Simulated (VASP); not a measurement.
Consider the following.

```
Co2Si
1.0
    3.71050     0.00000     0.00000
    0.00000     4.87398     0.00000
    0.00000     0.00000     7.03330
Co Si
8 4
Direct
  0.25000   0.53637   0.78239
  0.25000   0.03637   0.71761
  0.75000   0.46363   0.21761
  0.75000   0.96363   0.28239
  0.25000   0.17381   0.06489
  0.25000   0.67381   0.43511
  0.75000   0.82619   0.93511
  0.75000   0.32619   0.56489
  0.25000   0.70298   0.10559
  0.25000   0.20298   0.39441
  0.75000   0.29702   0.89441
  0.75000   0.79702   0.60559
```
The run started spin-polarised and ended ferromagnetic. The high-symmetry points, in reciprocal coordinates of this cell, are Γ (0, 0, 0), X (0, 0.5, 0), S (-0.5, 0.5, 0), Y (-0.5, 0, 0), Z (0, 0, 0.5), U (0, 0.5, 0.5), R (-0.5, 0.5, 0.5) and T (-0.5, 0, 0.5).

Method: PBE GGA, VASP's PBE PAW potentials (set 64) (plane waves; VASP 6.6.1). Run with 400 eV cut-off, Gaussian smearing of 0.050 eV, potentials Co Si.

### Question
Give the spin-up energies of bands 37 to 50 at the high-symmetry points, in eV from the Fermi level.

### Answer

```tsv
band	Γ	X	S	Y	Z	U	R	T
37	-0.81	-0.88	-1.00	-1.06	-0.75	-0.79	-1.02	-1.05
38	-0.81	-0.88	-1.00	-1.06	-0.75	-0.79	-1.02	-1.05
39	-0.76	-0.53	-1.00	-0.89	-0.60	-0.46	-1.02	-0.98
40	-0.46	-0.53	-1.00	-0.89	-0.60	-0.46	-1.02	-0.98
41	-0.46	-0.34	-0.55	-0.88	-0.23	-0.40	-0.67	-0.84
42	-0.42	-0.34	-0.55	-0.88	-0.23	-0.40	-0.67	-0.84
43	-0.29	-0.32	-0.55	-0.52	-0.20	-0.10	-0.67	-0.45
44	-0.21	-0.32	-0.55	-0.52	-0.20	-0.10	-0.67	-0.45
45	-0.12	-0.11	0.15	-0.08	-0.09	0.43	0.18	-0.13
46	-0.09	-0.11	0.15	-0.08	-0.09	0.43	0.18	-0.13
47	0.34	2.13	0.15	-0.07	0.46	1.03	0.18	0.41
48	0.73	2.13	0.15	-0.07	0.46	1.03	0.18	0.41
49	1.60	2.81	0.95	1.68	1.12	2.71	1.46	0.57
50	1.97	2.81	0.95	1.68	1.12	2.71	1.46	0.57
```

### Question
Give the spin-down energies of bands 37 to 50 at the high-symmetry points, in eV from the Fermi level.

### Answer

```
band      Γ      X      S      Y      Z      U      R      T
----  -----  -----  -----  -----  -----  -----  -----  -----
37    -0.62  -0.58  -0.74  -0.81  -0.53  -0.45  -0.79  -0.85
38    -0.58  -0.58  -0.74  -0.81  -0.53  -0.45  -0.79  -0.85
39    -0.56  -0.24  -0.74  -0.64  -0.43  -0.19  -0.79  -0.70
40    -0.24  -0.24  -0.74  -0.64  -0.43  -0.19  -0.79  -0.70
41    -0.24  -0.08  -0.28  -0.62   0.03  -0.17  -0.39  -0.58
42    -0.12  -0.08  -0.28  -0.62   0.03  -0.17  -0.39  -0.58
43    -0.01   0.04  -0.28  -0.21   0.17   0.34  -0.39  -0.11
44     0.24   0.04  -0.28  -0.21   0.17   0.34  -0.39  -0.11
45     0.34   0.34   0.50   0.33   0.25   0.75   0.56   0.28
46     0.35   0.34   0.50   0.33   0.25   0.75   0.56   0.28
47     0.66   2.35   0.50   0.34   0.86   1.25   0.56   0.74
48     1.16   2.35   0.50   0.34   0.86   1.25   0.56   0.74
49     1.79   2.88   1.29   1.91   1.39   2.87   1.72   0.91
50     2.20   2.88   1.29   1.91   1.39   2.87   1.72   0.91
```

It has no gap at this level: it comes out as a metal or semimetal.

The compound is Co2Si in the sg62 structure. It was relaxed first.
